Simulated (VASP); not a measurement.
# O on Cu(111): binding against coverage, part 2 of 9

Aim: adsorption energy and work function of O on Cu(111) from low coverage to a full layer.

VASP 6.6.1, plane waves and PAW; the level of theory is named at each step.

So far. Step 3 (The bulk reference, job self-consistent run, k-mesh …): The run ends at a pressure of -0.70 GPa.

## Step 4: Surface relaxation, cell 1 x 1, k-mesh 12×12×1

Level of this step: PBE; plane waves and PAW (Cu) (VASP).

System of this step: Cu(111). The cell holds 4 atoms: 4 Cu. Its edges and angles: a = 2.571 Å, b = 2.571 Å, c = 21.298 Å, α = 90.0°, β = 90.0°, γ = 60.0°. It derives from Cu. 4 layers of fcc Cu, cut at this functional's lattice. Vacuum lies along c.

The free atoms relax, while those held by selective dynamics keep their cut positions.

INCAR reads:

```
SYSTEM = Cu
PREC = Normal
ENCUT = 440
EDIFF = 1E-05
NELM = 120
ISMEAR = 1
SIGMA = 0.15
LREAL = .FALSE.
ALGO = Fast
GGA = PE
NBANDS = 28
LASPH = .TRUE.
LORBIT = 11
LWAVE = .FALSE.
LCHARG = .FALSE.
KPAR = 8
IBRION = 2
NSW = 30
ISIF = 2
EDIFFG = -0.03
POTIM = 0.4
MAXMIX = 40
IDIPOL = 3
LDIPOL = .TRUE.
DIPOL = 0.5 0.5 0.5
```

POSCAR reads:

```
Cu
1.0
    2.5710194888      0.0000000000      0.0000000000
    1.2855097444      2.2265681909      0.0000000000
    0.0000000000      0.0000000000     21.2976858663
Cu
4
Selective dynamics
Direct
    0.0000000000      0.0000000000      0.3521509400  F F F
    0.3333333300      0.3333333300      0.4507169800  F F F
    0.6666666700      0.6666666700      0.5492830200  T T T
    0.0000000000      0.0000000000      0.6478490600  T T T
```

KPOINTS reads:

```
Automatic mesh
0
Gamma
12 12 1
0 0 0
```

PAW data sets: Cu (PBE family, release 64).

Started as:

```bash
$ mpirun -np 8 vasp_std
```

What it wrote:

```text
[banner, memory and clock lines left out]
running    8 mpi-ranks, on    1 nodes
 distrk:  each k-point on    1 cores,    8 groups
 distr:  one band on    1 cores,    1 groups

 POSCAR found type information on POSCAR Cu
 POSCAR found :  1 types and       4 ions
 [... a notice as in an earlier step ...]

 LDA part: xc-table for (Slater+PW92), standard interpolation
 POSCAR, INCAR and KPOINTS ok, starting setup
 FFT: planning ... GRIDC
 FFT: planning ... GRID_SOFT
 FFT: planning ... GRID
 WAVECAR not read
 entering main loop
       N       E                     dE             d eps       ncg     rms          rms(c)
DAV:   1     0.344741947045E+03    0.34474E+03   -0.18018E+04  1064   0.181E+03
DAV:   2     0.963309449755E+01   -0.33511E+03   -0.32455E+03  1068   0.362E+02
DAV:   3    -0.164167635374E+02   -0.26050E+02   -0.24659E+02  1140   0.153E+02
DAV:   4    -0.171866893783E+02   -0.76993E+00   -0.76668E+00  1212   0.322E+01
DAV:   5    -0.172051259129E+02   -0.18437E-01   -0.18434E-01  1236   0.392E+00    0.148E+01
RMM:   6    -0.155162572729E+02    0.16889E+01   -0.36425E+01  1070   0.939E+01    0.868E+00
RMM:   7    -0.139837054048E+02    0.15326E+01   -0.78602E+00  1067   0.473E+01    0.115E+00
RMM:   8    -0.139843195553E+02   -0.61415E-03   -0.41317E-01  1090   0.567E+00    0.758E-01
RMM:   9    -0.139869574033E+02   -0.26378E-02   -0.94616E-02  1088   0.331E+00    0.243E-01
RMM:  10    -0.139867643127E+02    0.19309E-03   -0.29329E-02  1251   0.153E+00    0.195E-01
RMM:  11    -0.139856939440E+02    0.10704E-02   -0.43268E-03  1144   0.639E-01    0.140E-01
RMM:  12    -0.139863745335E+02   -0.68059E-03   -0.13619E-03  1106   0.381E-01    0.174E-01
RMM:  13    -0.139849983611E+02    0.13762E-02   -0.91514E-04  1080   0.352E-01    0.447E-02
RMM:  14    -0.139848909744E+02    0.10739E-03   -0.30261E-04  1089   0.207E-01    0.220E-02
RMM:  15    -0.139849094511E+02   -0.18477E-04   -0.14118E-04  1031   0.103E-01    0.148E-02
RMM:  16    -0.139849789645E+02   -0.69513E-04   -0.76398E-05   950   0.844E-02    0.130E-02
RMM:  17    -0.139850182499E+02   -0.39285E-04   -0.29452E-05   721   0.573E-02    0.103E-02
RMM:  18    -0.139850925720E+02   -0.74322E-04   -0.25083E-05   677   0.466E-02    0.618E-03
RMM:  19    -0.139851085870E+02   -0.16015E-04   -0.10299E-05   638   0.387E-02    0.345E-03
RMM:  20    -0.139851270518E+02   -0.18465E-04   -0.60928E-06   628   0.205E-02    0.178E-03
RMM:  21    -0.139851338396E+02   -0.67878E-05   -0.19224E-06   615   0.125E-02
   1 F= -.13985134E+02 E0= -.13983444E+02  d E =-.139851E+02
 curvature:   0.00 expect dE= 0.000E+00 dE for cont linesearch  0.000E+00
 trial: gam= 0.00000 g(F)=  0.431E-03 g(S)=  0.000E+00 ort = 0.000E+00 (trialstep = 0.100E+01)
 search vector abs. value=  0.431E-03
 bond charge predicted
       N       E                     dE             d eps       ncg     rms          rms(c)
DAV:   1    -0.139854435358E+02   -0.31648E-03   -0.95518E-02  1200   0.187E+00    0.199E-02
RMM:   2    -0.139855295193E+02   -0.85984E-04   -0.88441E-04  1067   0.415E-01    0.121E-02
RMM:   3    -0.139855635192E+02   -0.34000E-04   -0.34524E-04  1075   0.176E-01    0.744E-03
RMM:   4    -0.139855679757E+02   -0.44564E-05   -0.54560E-05   844   0.980E-02
   2 F= -.13985568E+02 E0= -.13983904E+02  d E =-.434136E-03
[...]
3 F= -.13986316E+02 E0= -.13984712E+02  d E =-.118210E-02
[...]
4 F= -.13987253E+02 E0= -.13985772E+02  d E =-.211899E-02
[...]
5 F= -.13987401E+02 E0= -.13985970E+02  d E =-.226752E-02
[...]
6 F= -.13987995E+02 E0= -.13986639E+02  d E =-.593851E-03
 trial-energy change:   -0.000594  1 .order   -0.000480   -0.000572   -0.000388
 step:   3.9180(harm=  3.9180)  dis= 0.00000  next Energy=   -13.988288 (dE=-0.886E-03)
 bond charge predicted
       N       E                     dE             d eps       ncg     rms          rms(c)
DAV:   1    -0.139868705150E+02    0.11224E-02   -0.13387E+00  1116   0.722E+00    0.746E-02
RMM:   2    -0.139882311979E+02   -0.13607E-02   -0.12718E-02  1080   0.159E+00    0.103E-01
RMM:   3    -0.139888307604E+02   -0.59956E-03   -0.63868E-03  1299   0.753E-01    0.700E-02
RMM:   4    -0.139888767943E+02   -0.46034E-04   -0.95506E-04  1217   0.255E-01    0.540E-02
RMM:   5    -0.139888753606E+02    0.14337E-05   -0.43802E-05   818   0.645E-02
   7 F= -.13988875E+02 E0= -.13987635E+02  d E =-.147400E-02
 curvature:  -3.76 expect dE=-0.639E-04 dE for cont linesearch -0.638E-04
 trial: gam=-0.10124 g(F)=  0.170E-04 g(S)=  0.000E+00 ort = 0.121E-03 (trialstep = 0.180E+01)
 search vector abs. value=  0.132E-05
 reached required accuracy - stopping structural energy minimisation
```

Elapsed: 27 s, on 8 MPI ranks of AMD EPYC 7R43, shared host; peak memory 1.4 GiB; 3.5 min of CPU time.

From OUTCAR (step 4):

```text
  LATTYP: Found a hexagonal cell.
 ALAT       =     2.5710194888
 C/A-ratio  =     8.2837512354

 Subroutine GETGRP returns: Found 12 space group operations
 (whereof 12 operations were pure point group operations)

The static configuration has the point symmetry D_3d.

 Found     19 irreducible k-points:

   k-points           NKPTS =     19   k-points in BZ     NKDIM =     19   number of bands    NBANDS=     28

   dimension x,y,z NGX =    14 NGY =   14 NGZ =  112
   dimension x,y,z NGXF=    28 NGYF=   28 NGZF=  224

   ENCUT  =  440.0 eV  32.34 Ry    5.69 a.u.   4.40  4.40 36.43*2*pi/ulx,y,z

   NELECT =      44.0000    total number of electrons

 dipolmoment           0.000000      0.000000     -0.000001 electrons x Angstroem

 E-fermi :   0.0163

 k-point     1 :       0.0000    0.0000    0.0000
  band No.  band energies     occupation
    ...
     21      -1.6417      2.00000
     22      -1.4929      2.00000
     23      -1.4929      2.00000
     24      -1.0779      2.00000
     25      -0.0579      1.73433
     26       4.3561      0.00000
     27       4.4835      0.00000
     28       5.7068      0.00000

 k-point     2 :       0.0833    0.0000    0.0000
  band No.  band energies     occupation
    ...
     20      -1.8383      2.00000
     21      -1.6435      2.00000
     22      -1.6408      2.00000
     23      -1.4893      2.00000
     24      -0.6698      2.00000
     25       0.4646     -0.00020
     26       4.5314      0.00000
     27       4.6944      0.00000
     28       5.9153      0.00000

  Total       -0.8047342     -0.8047342     -0.0564959      0.0000000     -0.0000000      0.0000000
  in kB      -10.5752158    -10.5752158     -0.7424268      0.0000000     -0.0000000      0.0000000
  external PRESSURE =      -7.2976195 kB  Pullay stress =       0.0000000 kB

  energy-cutoff  :      440.00
  volume of cell :      121.92
      direct lattice vectors                 reciprocal lattice vectors
     2.571019489  0.000000000  0.000000000     0.388950766 -0.224560830  0.000000000
     1.285509744  2.226568191  0.000000000     0.000000000  0.449121659  0.000000000
     0.000000000  0.000000000 21.297685866     0.000000000  0.000000000  0.046953458

 POSITION                                       TOTAL-FORCE (eV/Angst)
 -----------------------------------------------------------------------------------
      0.00000      0.00000      7.50000        -0.000000      0.000000      0.101239
      1.28551      0.74219      9.59923         0.000000      0.000000     -0.071664
      2.57102      1.48438     11.67611         0.000000     -0.000000     -0.016007
      0.00000      0.00000     13.74835        -0.000000     -0.000000     -0.013568
 -----------------------------------------------------------------------------------
    total drift:                               -0.000003     -0.000002      0.003996

  FREE ENERGIE OF THE ION-ELECTRON SYSTEM (eV)
  ---------------------------------------------------
  free  energy   TOTEN  =       -13.9888753606 eV

  energy  without entropy=      -13.9851542785  energy(sigma->0) =      -13.98763500

 vacuum level on the upper side and lower side of the slab         4.283         4.280

 total charge
# of ion       s       p       d       tot
------------------------------------------
    1        0.445   0.281   9.187   9.914
    2        0.440   0.369   9.178   9.986
    3        0.441   0.374   9.178   9.994
    4        0.447   0.285   9.190   9.922
--------------------------------------------------
tot          1.773   1.310  36.733  39.816

[... 1 part as in an earlier step ...]

[... 7 further parts left out ...]
```

CONTCAR:

```
Cu
   1.00000000000000
     2.5710194888000002    0.0000000000000000    0.0000000000000000
     1.2855097444000001    2.2265681909000001    0.0000000000000000
     0.0000000000000000    0.0000000000000000   21.2976858663000002
  Cu
     4
Selective dynamics
Direct
     0.0000000000000000    0.0000000000000000    0.3521509400000014   F   F   F
     0.3333333300000021    0.3333333300000021    0.4507169800000028   F   F   F
     0.6666666699999979    0.6666666699999979    0.5482339065809972   T   T   T
     0.0000000000000000    0.0000000000000000    0.6455325785905183   T   T   T
```

The run keeps the 6 symmetry operations of its start, so it cannot find a distortion of lower symmetry.

Step by step:

| step | energy less that of the first step (eV) | largest force (eV/Å) |
| --- | --- | --- |
| 1 | 0.0000 | 0.1048 |
| 2 | -0.0004 | 0.0685 |
| 3 | -0.0012 | 0.0636 |
| 4 | -0.0021 | 0.0920 |
| 5 | -0.0023 | 0.1056 |
| 6 | -0.0029 | 0.0666 |
| 7 | -0.0037 | 0.0160 |

The atoms that moved most (Å):

| atom | dx | dy | dz | length |
| --- | --- | --- | --- | --- |
| Cu4 | 0.000 | 0.000 | -0.049 | 0.049 |
| Cu3 | 0.000 | 0.000 | -0.022 | 0.022 |

The relaxed structure:

```
Cu
1.0
     2.57102    0.00000    0.00000
     1.28551    2.22657    0.00000
     0.00000    0.00000   21.29769
Cu
4
Direct
  0.00000 0.00000 0.35215
  0.33333 0.33333 0.45072
  0.66667 0.66667 0.54823
  0.00000 0.00000 0.64553
```

Numbers from this step:

| Property | Result |
| --- | --- |
| electronic cycles | 51 |
| electrons | 44 |
| free energy (TOTEN) | -13.99 eV |
| energy at zero smearing | -13.99 eV |
| Fermi energy | 0.0163 eV |
| dipole moment | 0, 0, -1.00e-6 e·Å |

The run ended after 7 ionic steps, 0.004 eV below its first step, once the forces on the free atoms met EDIFFG = -0.03.

## Step 5: The vacuum level, cell 1 x 1, k-mesh 12×12×1

A static run writes the electrostatic potential without exchange and correlation (LVHAR), which is flat in the vacuum and gives the level to count from. The dipole correction cancels the field that unlike faces would set up across the vacuum.

INCAR reads:

```
SYSTEM = Cu
PREC = Normal
ENCUT = 440
EDIFF = 1E-06
NELM = 120
ISMEAR = 1
SIGMA = 0.15
LREAL = .FALSE.
ALGO = Fast
GGA = PE
NBANDS = 28
LASPH = .TRUE.
LORBIT = 11
LWAVE = .FALSE.
LCHARG = .FALSE.
KPAR = 8
IDIPOL = 3
LDIPOL = .TRUE.
DIPOL = 0.5 0.5 0.499
LVHAR = .TRUE.
LVACPOTAV = .TRUE.
```

Edit POSCAR of step 4 so:

```diff
@@ -11,3 +11,3 @@
     0.3333333300      0.3333333300      0.4507169800  F F F
-    0.6666666700      0.6666666700      0.5492830200  T T T
-    0.0000000000      0.0000000000      0.6478490600  T T T
+    0.6666666700      0.6666666700      0.5482339066  T T T
+    0.0000000000      0.0000000000      0.6455325786  T T T
```

KPOINTS is that of step 4.

Started as:

```bash
$ mpirun -np 8 vasp_std
```

What it wrote:

```text
[... set-up lines as in an earlier step ...]
 entering main loop
       N       E                     dE             d eps       ncg     rms          rms(c)
DAV:   1     0.344705764152E+03    0.34471E+03   -0.18031E+04  1064   0.181E+03
DAV:   2     0.942109020448E+01   -0.33528E+03   -0.32542E+03  1064   0.362E+02
DAV:   3    -0.164306263998E+02   -0.25852E+02   -0.24469E+02  1140   0.153E+02
DAV:   4    -0.171974460782E+02   -0.76682E+00   -0.76343E+00  1240   0.323E+01
DAV:   5    -0.172158490072E+02   -0.18403E-01   -0.18401E-01  1240   0.392E+00    0.148E+01
RMM:   6    -0.154989840301E+02    0.17169E+01   -0.36275E+01  1151   0.937E+01    0.861E+00
RMM:   7    -0.139878392049E+02    0.15111E+01   -0.77856E+00  1103   0.471E+01    0.116E+00
RMM:   8    -0.139955400179E+02   -0.77008E-02   -0.42098E-01  1178   0.559E+00    0.832E-01
RMM:   9    -0.139941921424E+02    0.13479E-02   -0.91602E-02  1221   0.292E+00    0.375E-01
RMM:  10    -0.139919156623E+02    0.22765E-02   -0.28124E-02  1258   0.172E+00    0.267E-01
RMM:  11    -0.139901982234E+02    0.17174E-02   -0.69687E-03  1245   0.987E-01    0.189E-01
RMM:  12    -0.139891414959E+02    0.10567E-02   -0.26217E-03  1223   0.615E-01    0.124E-01
RMM:  13    -0.139886200592E+02    0.52144E-03   -0.15792E-03  1190   0.423E-01    0.499E-02
RMM:  14    -0.139885288719E+02    0.91187E-04   -0.55895E-04  1249   0.270E-01    0.250E-02
RMM:  15    -0.139885393282E+02   -0.10456E-04   -0.22982E-04  1262   0.142E-01    0.181E-02
RMM:  16    -0.139886170251E+02   -0.77697E-04   -0.93091E-05  1214   0.985E-02    0.105E-02
RMM:  17    -0.139886893267E+02   -0.72302E-04   -0.44789E-05  1328   0.498E-02    0.537E-03
RMM:  18    -0.139887372825E+02   -0.47956E-04   -0.15080E-05  1043   0.274E-02    0.267E-03
RMM:  19    -0.139887516345E+02   -0.14352E-04   -0.44366E-06   889   0.167E-02    0.167E-03
RMM:  20    -0.139887681665E+02   -0.16532E-04   -0.49237E-06   850   0.130E-02    0.167E-03
RMM:  21    -0.139887759133E+02   -0.77469E-05   -0.80098E-07   724   0.125E-02    0.129E-03
RMM:  22    -0.139887884697E+02   -0.12556E-04   -0.81989E-07   748   0.780E-03    0.109E-03
RMM:  23    -0.139887926829E+02   -0.42131E-05   -0.47052E-07   722   0.923E-03    0.113E-03
RMM:  24    -0.139887945144E+02   -0.18315E-05   -0.30758E-07   714   0.781E-03    0.704E-04
RMM:  25    -0.139887948919E+02   -0.37751E-06   -0.83661E-08   679   0.367E-03
 -----------------------------------------------------------------------------
|                                                                             |
|           W    W    AA    RRRRR   N    N  II  N    N   GGGG   !!!           |
|           W    W   A  A   R    R  NN   N  II  NN   N  G    G  !!!           |
|           W    W  A    A  R    R  N N  N  II  N N  N  G       !!!           |
|           W WW W  AAAAAA  RRRRR   N  N N  II  N  N N  G  GGG   !            |
|           WW  WW  A    A  R   R   N   NN  II  N   NN  G    G                |
|           W    W  A    A  R    R  N    N  II  N    N   GGGG   !!!           |
|                                                                             |
|     Did not find any points to average over, which means that no vacuum     |
|     field-free region was found. Please increase the size of  your cell     |
|     in the dimension of the dipole correction to obtain accurate            |
|     workfunction values.                                                    |
|                                                                             |
 -----------------------------------------------------------------------------

   1 F= -.13988795E+02 E0= -.13987504E+02  d E =-.387242E-02
```

The job ended after 12 s (8 MPI ranks; peak memory 1.3 GiB; 91 s of CPU time).

From OUTCAR (step 5):

```text
   NELECT =      44.0000    total number of electrons

 dipolmoment           0.000000      0.000000     -0.000410 electrons x Angstroem

 E-fermi :   0.0230

 k-point     1 :       0.0000    0.0000    0.0000
  band No.  band energies     occupation
    ...
     21      -1.6330      2.00000
     22      -1.4851      2.00000
     23      -1.4851      2.00000
     24      -1.0765      2.00000
     25      -0.0565      1.77265
     26       4.3309      0.00000
     27       4.4663      0.00000
     28       5.8064      0.00000

  Total       -1.2419979     -1.2419979     -0.5757759      0.0000000      0.0000000      0.0000000
  in kB      -16.3214091    -16.3214091     -7.5664168      0.0000000      0.0000000      0.0000000
  external PRESSURE =     -13.4030783 kB  Pullay stress =       0.0000000 kB

 POSITION                                       TOTAL-FORCE (eV/Angst)
 -----------------------------------------------------------------------------------
      0.00000      0.00000      7.50000         0.000000      0.000000      0.106238
      1.28551      0.74219      9.59923        -0.000000     -0.000000     -0.065728
      2.57102      1.48438     11.67611         0.000000      0.000000     -0.028159
      0.00000      0.00000     13.74835         0.000000     -0.000000     -0.012351
 -----------------------------------------------------------------------------------
    total drift:                               -0.000003     -0.000002     -0.015552

  FREE ENERGIE OF THE ION-ELECTRON SYSTEM (eV)
  ---------------------------------------------------
  free  energy   TOTEN  =       -13.9887948919 eV

  energy  without entropy=      -13.9849224673  energy(sigma->0) =      -13.98750408

 vacuum level on the upper side and lower side of the slab         4.809         4.822

[... 6 parts as in an earlier step ...]

[... 11 further parts left out ...]
```

This step gave:

- electronic cycles: 25
- Fermi energy: 0.023 eV
- dipole moment: 0, 0, -4.10e-4 e·Å
- vacuum levels: 4.809, 4.822 eV
- work functions of the upper and lower face: 4.786, 4.799 eV

Zero at the Fermi level. Table of planar average of the electrostatic potential by height:

| height (Å) | planar average of the electrostatic potential (eV) |
| --- | --- |
| 0.0 | 4.80 |
| 0.5 | 4.80 |
| 1.0 | 4.80 |
| 1.5 | 4.80 |
| 2.0 | 4.80 |
| 2.5 | 4.80 |
| 3.0 | 4.80 |
| 3.5 | 4.80 |
| 4.0 | 4.79 |
| 4.5 | 4.78 |
| 5.0 | 4.73 |
| 5.5 | 4.55 |
| 6.0 | 3.92 |
| 6.5 | 1.78 |
| 7.0 | -7.91 |
| 7.5 | -14.7 |
| 8.0 | -7.95 |
| 8.5 | 0.474 |
| 9.0 | -5.84 |
| 9.5 | -14.5 |
| 10.0 | -10.2 |
| 10.5 | -0.288 |
| 11.0 | -4.09 |
| 11.5 | -13.8 |
| 12.0 | -11.7 |
| 12.5 | -1.37 |
| 13.0 | -2.57 |
| 13.5 | -12.9 |
| 14.0 | -12.8 |
| 14.5 | -2.10 |
| 15.0 | 3.12 |
| 15.5 | 4.32 |
| 16.0 | 4.66 |
| 16.5 | 4.75 |
| 17.0 | 4.78 |
| 17.5 | 4.78 |
| 18.0 | 4.79 |
| 18.5 | 4.79 |
| 19.0 | 4.79 |
| 19.5 | 4.79 |
| 20.0 | 4.79 |
| 20.5 | 4.79 |
| 21.0 | 4.79 |

Force by atom:

| atom | x (eV/Å) | y (eV/Å) | z (eV/Å) | size |
| --- | --- | --- | --- | --- |
| Cu1 | 0.000 | 0.000 | 0.106 | 0.106 |
| Cu2 | 0.000 | 0.000 | -0.066 | 0.066 |
| Cu3 | 0.000 | 0.000 | -0.028 | 0.028 |
| Cu4 | 0.000 | 0.000 | -0.012 | 0.012 |

The vacuum level lies 4.79 eV above the Fermi level at the upper face; both faces agree, as the slab has next to no dipole.

The program found no field-free point at its default tolerance, but its printed level agrees with the flat part of the planar average.

[end of part 2 of 9]

[Lines on the potential files, build, host, timing and source positions are cut from VASP's logs without a mark.]

[Logs are printed without paths, hosts, clocks, repeated set-up lines and the standing remarks that a program may print on its own settings, such as how far it seeks lower states.]

[Hosts, paths, dates, database ids (printed as entryN), source tags and the programs' standing remarks are cut or masked in the printed files.]

[Runs that stopped without an error message from VASP are left out.]

[In band tables of VASP the shares of atoms and orbitals are scaled to a sum of 1 inside the atoms' spheres.]
